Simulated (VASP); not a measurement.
These are PBEsol GGA, VASP's PBE PAW potentials (set 64) (plane waves; VASP 6.6.1) values and carry that method's errors.

VASP input:

File POSCAR:
```
K2S
1
    0.0000000000     3.1078864789     3.1078864789
    3.1078864789     0.0000000000     3.1078864789
    3.1078864789     3.1078864789     0.0000000000
K S
2 1
Direct
  0.2500000000   0.2500000000   0.2500000000
  0.7500000000   0.7500000000   0.7500000000
  0.0000000000   0.0000000000   0.0000000000
```

### INCAR
```
SYSTEM = K2S
PREC = Accurate
ENCUT = 500
EDIFF = 1E-6
NELM = 100
ALGO = Normal
LREAL = .FALSE.
LASPH = .TRUE.
ISMEAR = 0
SIGMA = 0.05
GGA = PS
LWAVE = .FALSE.
LCHARG = .FALSE.
IBRION = 2
ISIF = 3
NSW = 40
EDIFFG = -0.02
PSTRESS = 450
```

KPOINTS:
```
Automatic mesh
0
Gamma
6 6 6
0 0 0
```

POTCAR, in this order: K_sv S (PBE.64 set). Program: vasp_std.

The resulting files:

**OSZICAR**
```
       N       E                     dE             d eps       ncg     rms          rms(c)
DAV:   1     0.170816494294E+03    0.17082E+03   -0.11812E+04   512   0.136E+03
DAV:   2     0.191048756389E+01   -0.16891E+03   -0.16441E+03   608   0.367E+02
DAV:   3    -0.886355352614E+01   -0.10774E+02   -0.10761E+02   952   0.745E+01
DAV:   4    -0.905508023453E+01   -0.19153E+00   -0.19151E+00   752   0.912E+00
DAV:   5    -0.905997724690E+01   -0.48970E-02   -0.48968E-02   856   0.109E+00    0.128E+01
DAV:   6    -0.760436350697E+01    0.14556E+01   -0.39694E+00   592   0.115E+01    0.109E+01
DAV:   7    -0.751108735561E+01    0.93276E-01   -0.14659E+00   680   0.575E+00    0.666E+00
DAV:   8    -0.753433454685E+01   -0.23247E-01   -0.40935E-01   608   0.426E+00    0.194E+00
DAV:   9    -0.751419278717E+01    0.20142E-01   -0.13903E-01   632   0.215E+00    0.413E-01
DAV:  10    -0.751574184873E+01   -0.15491E-02   -0.72170E-03   696   0.539E-01    0.235E-01
DAV:  11    -0.751575903824E+01   -0.17190E-04   -0.59203E-04   720   0.159E-01    0.550E-02
DAV:  12    -0.751574613375E+01    0.12904E-04   -0.77192E-05   664   0.645E-02    0.434E-02
DAV:  13    -0.751575479830E+01   -0.86645E-05   -0.21835E-05   704   0.307E-02    0.867E-03
DAV:  14    -0.751575494429E+01   -0.14600E-06   -0.17267E-06   608   0.113E-02
   1 F= 0.93469549E+01 E0= 0.93469549E+01  d E =0.934695E+01
       N       E                     dE             d eps       ncg     rms          rms(c)
DAV:   1    -0.139559326534E+02   -0.64402E+01   -0.30217E+02   656   0.188E+02    0.457E+01
DAV:   2    -0.462227544460E+01    0.93337E+01   -0.20947E+01   552   0.495E+01    0.938E+00
DAV:   3    -0.255946978806E+01    0.20628E+01   -0.72325E+00   920   0.223E+01    0.650E+00
DAV:   4    -0.257086108067E+01   -0.11391E-01   -0.72647E-01   904   0.491E+00    0.391E+00
DAV:   5    -0.266807656283E+01   -0.97215E-01   -0.30800E-01   808   0.222E+00    0.116E+00
DAV:   6    -0.267600361807E+01   -0.79271E-02   -0.13796E-02   672   0.913E-01    0.333E-01
DAV:   7    -0.267520867762E+01    0.79494E-03   -0.43517E-03   944   0.528E-01    0.161E-01
DAV:   8    -0.267510164239E+01    0.10704E-03   -0.84369E-04   576   0.256E-01    0.805E-02
DAV:   9    -0.267511346811E+01   -0.11826E-04   -0.95973E-05   792   0.810E-02    0.369E-02
DAV:  10    -0.267511153594E+01    0.19322E-05   -0.27120E-05   752   0.280E-02    0.722E-03
DAV:  11    -0.267511094285E+01    0.59309E-06   -0.12277E-06   440   0.117E-02
   2 F= 0.10004027E+02 E0= 0.10004027E+02  d E =0.657072E+00
       N       E                     dE             d eps       ncg     rms          rms(c)
DAV:   1    -0.983698080211E+01   -0.71619E+01   -0.11130E+02   560   0.114E+02    0.230E+01
DAV:   2    -0.739605104111E+01    0.24409E+01   -0.12018E+01   856   0.330E+01    0.112E+01
DAV:   3    -0.637043739642E+01    0.10256E+01   -0.15678E+00   888   0.108E+01    0.109E+01
DAV:   4    -0.622103126465E+01    0.14941E+00   -0.61842E-01   912   0.464E+00    0.512E+00
DAV:   5    -0.622375645630E+01   -0.27252E-02   -0.33362E-01   960   0.345E+00    0.619E-01
DAV:   6    -0.622441649409E+01   -0.66004E-03   -0.37400E-03   640   0.464E-01    0.516E-01
DAV:   7    -0.622627333983E+01   -0.18568E-02   -0.13563E-03   984   0.237E-01    0.357E-01
DAV:   8    -0.622619570976E+01    0.77630E-04   -0.25164E-04   600   0.124E-01    0.425E-02
DAV:   9    -0.622619569626E+01    0.13504E-07   -0.16150E-05   824   0.247E-02    0.349E-02
DAV:  10    -0.622620455516E+01   -0.88589E-05   -0.10605E-05   648   0.258E-02    0.159E-02
DAV:  11    -0.622620607678E+01   -0.15216E-05   -0.41074E-06   672   0.131E-02    0.656E-03
DAV:  12    -0.622620557235E+01    0.50442E-06   -0.35857E-07   312   0.429E-03
   3 F= 0.90486628E+01 E0= 0.90486628E+01  d E =-.298292E+00
       N       E                     dE             d eps       ncg     rms          rms(c)
DAV:   1    -0.615063682523E+01    0.75569E-01   -0.93564E-02   624   0.333E+00    0.444E-01
DAV:   2    -0.614822933289E+01    0.24075E-02   -0.86762E-03   744   0.950E-01    0.210E-01
DAV:   3    -0.614730169867E+01    0.92763E-03   -0.31604E-03   888   0.497E-01    0.186E-01
DAV:   4    -0.614737322004E+01   -0.71521E-04   -0.23081E-04   648   0.122E-01    0.732E-02
DAV:   5    -0.614739436705E+01   -0.21147E-04   -0.21498E-04   968   0.858E-02    0.241E-02
DAV:   6    -0.614739435681E+01    0.10240E-07   -0.31632E-06   664   0.145E-02
   4 F= 0.90477389E+01 E0= 0.90477389E+01  d E =-.299216E+00
```

OUTCAR:
```
------------------------ aborting loop because EDIFF is reached ----------------------------------------
  FORCE on cell =-STRESS in cart. coord.  units (eV):
  Direction    XX          YY          ZZ          XY          YZ          ZX
  --------------------------------------------------------------------------------------
  Total       15.1738677     15.1738677     15.1738677      0.0000000      0.0000000      0.0000000
  in kB      449.3702256    449.3702256    449.3702256      0.0000000      0.0000000      0.0000000
  external PRESSURE =      -0.6297744 kB  Pullay stress =     450.0000000 kB
  volume of cell :       54.10
      direct lattice vectors                 reciprocal lattice vectors
     0.000000000  3.001862958  3.001862958    -0.166563233  0.166563233  0.166563233
     3.001862958  0.000000000  3.001862958     0.166563233 -0.166563233  0.166563233
     3.001862958  3.001862958 -0.000000000     0.166563233  0.166563233 -0.166563233
  FREE ENERGIE OF THE ION-ELECTRON SYSTEM (eV)
  ---------------------------------------------------
  free  energy   TOTEN  =        -6.1473943568 eV

  energy  without entropy=       -6.1473943568  energy(sigma->0) =       -6.14739436
  enthalpy is  TOTEN    =         9.0477388783 eV   P V=       15.1951332351

 reached required accuracy - stopping structural energy minimisation
```
(Selected blocks of OUTCAR.)

CONTCAR:
```
K2S
   1.00000000000000
     0.0000000000000000    3.0018629579371350    3.0018629579371350
     3.0018629579371350    0.0000000000000000    3.0018629579371350
     3.0018629579371350    3.0018629579371350   -0.0000000000000000
  K               S
     2     1
Direct
     0.2500000000000000    0.2500000000000000    0.2500000000000000
     0.7500000000000000    0.7500000000000000    0.7500000000000000
     0.0000000000000000    1.0000000000000000    0.0000000000000000
```

Energy and stress use the plane-wave basis of the starting cell.

The compound is K2S in the antifluorite structure. This run relaxes it under an external pressure of 45 GPa. Symmetry was kept, so distortions that lower it aren't found.
